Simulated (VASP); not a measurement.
# Adsorption sites of S on Pd(111)

Which site of Pd(111) does S prefer, and what does it do to the work function?

Main program and level: VASP 6.6.1; PBEsol; plane waves and PAW (Pd), in the first sound run; inputs show where later runs differ.

**1. Set-up**

It takes space group Fm-3m (No. 225, cubic). The conventional cell has a = 3.890 Å, b = 3.890 Å, c = 3.890 Å, α = 90.00°, β = 90.00°, γ = 90.00°. Nearest to Pd lie 12 Pd at 2.75 Å.

**2. The bulk reference, job relaxation, k-mesh 17×17×17**

The bulk crystal is relaxed first, so that the slabs are cut at this functional's lattice.

The input, INCAR:

```
SYSTEM = Pd
PREC = Accurate
ENCUT = 420
EDIFF = 1E-06
NELM = 120
ISMEAR = 1
SIGMA = 0.15
LREAL = .FALSE.
ALGO = Normal
GGA = PS
NBANDS = 11
LASPH = .TRUE.
LORBIT = 11
LWAVE = .FALSE.
LCHARG = .FALSE.
KPAR = 4
IBRION = 2
NSW = 30
ISIF = 3
EDIFFG = -0.01
POTIM = 0.4
```

The input, POSCAR:

```
Pd
1.0
    0.0000000000      1.9450000000      1.9450000000
    1.9450000000      0.0000000000      1.9450000000
    1.9450000000      1.9450000000      0.0000000000
Pd
1
Direct
    0.0000000000      0.0000000000      0.0000000000
```

The input, KPOINTS:

```
Automatic mesh
0
Gamma
17 17 17
0 0 0
```

PAW data sets: Pd (PBE family, release 64).

The run is started by

```sh
$ mpirun -np 4 vasp_std
```

The log of the run:

```text
[banner, memory and clock lines left out]
running    4 mpi-ranks, on    1 nodes
 distrk:  each k-point on    1 cores,    4 groups
 distr:  one band on    1 cores,    1 groups

 POSCAR found type information on POSCAR Pd
 POSCAR found :  1 types and       1 ions
|                                                                             |
|               ----> ADVICE to this user running VASP <----                  |
|                                                                             |
|     You enforced a specific xc type in the INCAR file but a different       |
|     [... a line on the potential file left out ...]
|     I HOPE YOU KNOW WHAT YOU ARE DOING!                                     |
|                                                                             |

 LDA part: xc-table for (Slater+PW92), standard interpolation
 POSCAR, INCAR and KPOINTS ok, starting setup
 FFT: planning ... GRIDC
 FFT: planning ... GRID_SOFT
 FFT: planning ... GRID
 WAVECAR not read
 entering main loop
       N       E                     dE             d eps       ncg     rms          rms(c)
DAV:   1     0.358185462716E+02    0.35819E+02   -0.45026E+03  3665   0.707E+02
DAV:   2    -0.587369795584E+01   -0.41692E+02   -0.40362E+02  4179   0.165E+02
DAV:   3    -0.634713359913E+01   -0.47344E+00   -0.47187E+00  4323   0.188E+01
DAV:   4    -0.634933121940E+01   -0.21976E-02   -0.21974E-02  4402   0.137E+00
DAV:   5    -0.634935518505E+01   -0.23966E-04   -0.23967E-04  4802   0.127E-01    0.839E+00
DAV:   6    -0.597029813243E+01    0.37906E+00   -0.15732E+00  4440   0.102E+01    0.371E+00
DAV:   7    -0.595908767729E+01    0.11210E-01   -0.34608E-02  4762   0.116E+00    0.196E+00
DAV:   8    -0.595445120655E+01    0.46365E-02   -0.20917E-03  4471   0.450E-01    0.131E-01
DAV:   9    -0.595438504599E+01    0.66161E-04   -0.29176E-04  4848   0.144E-01    0.147E-02
DAV:  10    -0.595439056878E+01   -0.55228E-05   -0.41435E-06  4549   0.182E-02    0.114E-02
DAV:  11    -0.595438992177E+01    0.64701E-06   -0.18918E-07  3071   0.414E-03
   1 F= -.59543899E+01 E0= -.59529392E+01  d E =-.595439E+01
 curvature:   0.00 expect dE= 0.000E+00 dE for cont linesearch  0.000E+00
 trial: gam= 0.00000 g(F)=  0.713E-62 g(S)=  0.771E-02 ort = 0.000E+00 (trialstep = 0.100E+01)
 search vector abs. value=  0.771E-02
 bond charge predicted
       N       E                     dE             d eps       ncg     rms          rms(c)
DAV:   1    -0.606616702461E+01   -0.11178E+00   -0.20191E+00  4080   0.137E+01    0.236E+00
DAV:   2    -0.595445344677E+01    0.11171E+00   -0.49046E-01  4365   0.554E+00    0.473E-01
DAV:   3    -0.595369924059E+01    0.75421E-03   -0.52693E-03  4927   0.463E-01    0.289E-01
DAV:   4    -0.595384043790E+01   -0.14120E-03   -0.13952E-03  4359   0.291E-01    0.363E-02
DAV:   5    -0.595382920826E+01    0.11230E-04   -0.35756E-05  4472   0.529E-02    0.128E-02
DAV:   6    -0.595383129397E+01   -0.20857E-05   -0.11250E-06  4796   0.719E-03    0.871E-04
DAV:   7    -0.595383134937E+01   -0.55404E-07   -0.71551E-08  2928   0.186E-03
   2 F= -.59538313E+01 E0= -.59525122E+01  d E =0.558572E-03
 trial-energy change:    0.000559  1 .order    0.000746   -0.007705    0.009197
 step:   0.4724(harm=  0.4559)  dis= 0.00000  next Energy=    -5.956230 (dE=-0.184E-02)
 bond charge predicted
       N       E                     dE             d eps       ncg     rms          rms(c)
DAV:   1    -0.598877832356E+01   -0.34947E-01   -0.56932E-01  4134   0.733E+00    0.124E+00
DAV:   2    -0.595627746228E+01    0.32501E-01   -0.15569E-01  4218   0.305E+00    0.335E-01
DAV:   3    -0.595621077362E+01    0.66689E-04   -0.45586E-04  4567   0.158E-01    0.203E-01
DAV:   4    -0.595624094653E+01   -0.30173E-04   -0.34187E-04  4406   0.125E-01    0.107E-02
DAV:   5    -0.595624222948E+01   -0.12830E-05   -0.27928E-06  4420   0.134E-02    0.707E-03
DAV:   6    -0.595624316260E+01   -0.93312E-06   -0.31775E-07  4182   0.402E-03
   3 F= -.59562432E+01 E0= -.59548556E+01  d E =-.185324E-02
 curvature:  -0.23 expect dE=-0.775E-10 dE for cont linesearch -0.775E-10
 trial: gam=-0.00021 g(F)=  0.117E-64 g(S)=  0.340E-09 ort = 0.162E-05 (trialstep = 0.894E+00)
 search vector abs. value=  0.100E-09
 reached required accuracy - stopping structural energy minimisation
```

It took 7.2 s on 4 MPI ranks of AMD EPYC 9R45, shared host; peak memory 0.45 GiB.

The logs omit lines about the potential files and the build; timing stands in the text.

Parts of OUTCAR (step 2):

```text
ion  position               nearest neighbor table
   1  0.000  0.000  0.000-

  LATTYP: Found a face centered cubic cell.
 ALAT       =     3.8900000000

 Subroutine GETGRP returns: Found 48 space group operations
 (whereof 48 operations were pure point group operations)

The static configuration has the point symmetry O_h .

 Found    165 irreducible k-points:

   k-points           NKPTS =    165   k-points in BZ     NKDIM =    165   number of bands    NBANDS=     11

   dimension x,y,z NGX =    18 NGY =   18 NGZ =   18
   dimension x,y,z NGXF=    36 NGYF=   36 NGZF=   36

   ENCUT  =  420.0 eV  30.87 Ry    5.56 a.u.   4.60  4.60  4.60*2*pi/ulx,y,z

   NELECT =      10.0000    total number of electrons

 k-points in reciprocal lattice and weights: Automatic mesh
   0.00000000  0.00000000  0.00000000       0.000
   0.05882353  0.00000000  0.00000000       0.002
   0.11764706  0.00000000  0.00000000       0.002
   0.17647059  0.00000000  0.00000000       0.002
   0.23529412  0.00000000  0.00000000       0.002
   0.29411765  0.00000000  0.00000000       0.002
   0.35294118  0.00000000  0.00000000       0.002
   0.41176471  0.00000000  0.00000000       0.002
   0.47058824  0.00000000  0.00000000       0.002
[...]
-0.29411765  0.47058824  0.17647059       0.005
  -0.29411765  0.47058824  0.23529412       0.005

 average (electrostatic) potential at core
       1 -70.2769

 E-fermi :   9.8747

 k-point     1 :       0.0000    0.0000    0.0000
  band No.  band energies     occupation
    ...
      2       6.9606      2.00000
      3       6.9606      2.00000
      4       6.9606      2.00000
      5       8.6381      2.00000
      6       8.6381      2.00000
      7      27.0354      0.00000
      8      31.9010      0.00000
      9      31.9010      0.00000
     10      31.9010      0.00000
     11      35.9130      0.00000

 k-point     2 :       0.0588    0.0000    0.0000
  band No.  band energies     occupation
    ...
      2       6.9137      2.00000
      3       7.0057      2.00000
      4       7.0057      2.00000
      5       8.6159      2.00000
      6       8.6159      2.00000
      7      27.1766      0.00000
      8      31.0594      0.00000
      9      32.0520      0.00000
     10      32.0520      0.00000
     11      35.9585      0.00000

 k-point     3 :       0.1176    0.0000    0.0000
  band No.  band energies     occupation
    ...
      2       6.7996      2.00000
      3       7.1213      2.00000
      4       7.1213      2.00000
      5       8.5719      2.00000
      6       8.5719      2.00000
      7      27.4829      0.00000
      8      29.4036      0.00000
      9      32.4787      0.00000
     10      32.4787      0.00000
     11      35.9821      0.00000

  Total       -0.0000542     -0.0000542     -0.0000542      0.0000000      0.0000000      0.0000000
  in kB       -0.0059881     -0.0059881     -0.0059881      0.0000000      0.0000000      0.0000000
  external PRESSURE =      -0.0059881 kB  Pullay stress =       0.0000000 kB

  energy-cutoff  :      420.00
  volume of cell :       14.51
      direct lattice vectors                 reciprocal lattice vectors
     0.000000000  1.935851304  1.935851304    -0.258284301  0.258284301  0.258284301
     1.935851304  0.000000000  1.935851304     0.258284301 -0.258284301  0.258284301
     1.935851304  1.935851304 -0.000000000     0.258284301  0.258284301 -0.258284301

 POSITION                                       TOTAL-FORCE (eV/Angst)
 -----------------------------------------------------------------------------------
      0.00000      0.00000      0.00000         0.000000      0.000000      0.000000
 -----------------------------------------------------------------------------------
    total drift:                                0.000000     -0.000000      0.000000

  FREE ENERGIE OF THE ION-ELECTRON SYSTEM (eV)
  ---------------------------------------------------
  free  energy   TOTEN  =        -5.9562431626 eV

  energy  without entropy=       -5.9520805242  energy(sigma->0) =       -5.95485562

 reached required accuracy - stopping structural energy minimisation

 total charge
# of ion       s       p       d       tot
------------------------------------------
    1        0.493   0.504   8.463   9.459

[... 3 further parts left out ...]
```

The PAW data sets were made with PBE, which is usual practice but a small mismatch for other functionals. The run keeps the 48 symmetry operations of its start, so it cannot find a distortion of lower symmetry.

Relaxation path:

```tsv
step	energy less that of the first step (eV)	largest force (eV/Å)	pressure (GPa)	volume (Å³)
1	0.0000	0.0000	-2.81	14.72
2	0.0006	0.0000	3.45	14.28
3	-0.0019	0.0000	0.00	14.51
```

```tsv
conventional cell, symmetrised	before	after	change
a (Å)	3.890	3.872	-0.5 %
b (Å)	3.890	3.872	-0.5 %
c (Å)	3.890	3.872	-0.5 %
volume (Å³/atom)	14.72	14.51	-1.4 %
```

Final coordinates:

```cif
data_structure
_symmetry_space_group_name_H-M 'P 1'
_symmetry_Int_Tables_number 1
_cell_length_a 2.7377
_cell_length_b 2.7377
_cell_length_c 2.7377
_cell_angle_alpha 60.000
_cell_angle_beta 60.000
_cell_angle_gamma 60.000
_cell_volume 14.51
loop_
_atom_site_label
_atom_site_type_symbol
_atom_site_fract_x
_atom_site_fract_y
_atom_site_fract_z
_atom_site_occupancy
Pd1 Pd 0.00000 0.00000 0.00000 1
```

This step gave:

```yaml
electronic_cycles: 24
electrons: 10
free_energy_toten: -5.956 eV
energy_at_zero_smearing: -5.955 eV
fermi_energy: 9.875 eV
metallic: yes
```

The run ended after 3 ionic steps, 0.002 eV below its first step, once forces and stress met EDIFFG = -0.01.

Energy at zero smearing: -5.95486 eV.

**3. The bulk reference, job self-consistent run, k-mesh 21×21×21**

The input, INCAR:

```
SYSTEM = Pd
PREC = Normal
ENCUT = 320
EDIFF = 1E-06
NELM = 120
ISMEAR = 1
SIGMA = 0.15
LREAL = .FALSE.
ALGO = Fast
GGA = PS
NBANDS = 11
LASPH = .TRUE.
LORBIT = 11
LWAVE = .FALSE.
LCHARG = .FALSE.
KPAR = 4
```

The input, POSCAR:

```
Pd
1.0
    0.0000000000      1.9358513040      1.9358513040
    1.9358513040      0.0000000000      1.9358513040
    1.9358513040      1.9358513040      0.0000000000
Pd
1
Direct
    0.0000000000      0.0000000000      0.0000000000
```

The input, KPOINTS:

```
Automatic mesh
0
Gamma
21 21 21
0 0 0
```

The run is started by

```sh
$ mpirun -np 4 vasp_std
```

The log of the run:

```text
[banner, memory and clock lines left out]
running    4 mpi-ranks, on    1 nodes
[...]
[... a notice as in an earlier step ...]

 LDA part: xc-table for (Slater+PW92), standard interpolation
 POSCAR, INCAR and KPOINTS ok, starting setup
[...]
entering main loop
       N       E                     dE             d eps       ncg     rms          rms(c)
DAV:   1     0.274347105965E+02    0.27435E+02   -0.37814E+03  6476   0.558E+02
DAV:   2    -0.600158869316E+01   -0.33436E+02   -0.32380E+02  7185   0.143E+02
DAV:   3    -0.634776623514E+01   -0.34618E+00   -0.34538E+00  7518   0.154E+01
DAV:   4    -0.634938549409E+01   -0.16193E-02   -0.16191E-02  7615   0.111E+00
[...]
RMM:  10    -0.596743750949E+01   -0.64312E-05   -0.40066E-05  8206   0.447E-02    0.968E-03
RMM:  11    -0.596743855586E+01   -0.10464E-05   -0.11734E-05  7856   0.219E-02    0.539E-03
RMM:  12    -0.596743890419E+01   -0.34833E-06   -0.28688E-06  6467   0.128E-02
   1 F= -.59674389E+01 E0= -.59668427E+01  d E =-.178876E-02
```

The job ended after 2.8 s (4 MPI ranks; peak memory 0.36 GiB).

From OUTCAR (step 3):

```text
  Total       -0.0496174     -0.0496174     -0.0496174     -0.0000000      0.0000000      0.0000000
  in kB       -5.4789676     -5.4789676     -5.4789676     -0.0000000      0.0000000      0.0000000
  external PRESSURE =      -5.4789676 kB  Pullay stress =       0.0000000 kB

 POSITION                                       TOTAL-FORCE (eV/Angst)
 -----------------------------------------------------------------------------------
      0.00000      0.00000      0.00000         0.000000      0.000000      0.000000
 -----------------------------------------------------------------------------------
    total drift:                               -0.000000     -0.000000     -0.000000

  FREE ENERGIE OF THE ION-ELECTRON SYSTEM (eV)
  ---------------------------------------------------
  free  energy   TOTEN  =        -5.9674389042 eV

  energy  without entropy=       -5.9656501451  energy(sigma->0) =       -5.96684265

[... 3 further parts left out ...]
[key lines of the parts left out:]
E-fermi :   9.9139
```

Numbers from this step:

```yaml
electronic_cycles: 12
free_energy_toten: -5.967 eV
energy_at_zero_smearing: -5.967 eV
fermi_energy: 9.914 eV
```

Energy at zero smearing: -5.96684 eV.

The run ends at a pressure of -0.55 GPa.

[end of part 1 of 8]

[Lines on the potential files, build, host, timing and source positions are cut from VASP's logs without a mark.]

[Logs are printed without paths, hosts, clocks, repeated set-up lines and the standing remarks that a program may print on its own settings, such as how far it seeks lower states.]

[Hosts, paths, dates, database ids (printed as entryN), source tags and the programs' standing remarks are cut or masked in the printed files.]

[Runs that stopped without an error message from VASP are left out.]

[In band tables of VASP the shares of atoms and orbitals are scaled to a sum of 1 inside the atoms' spheres.]
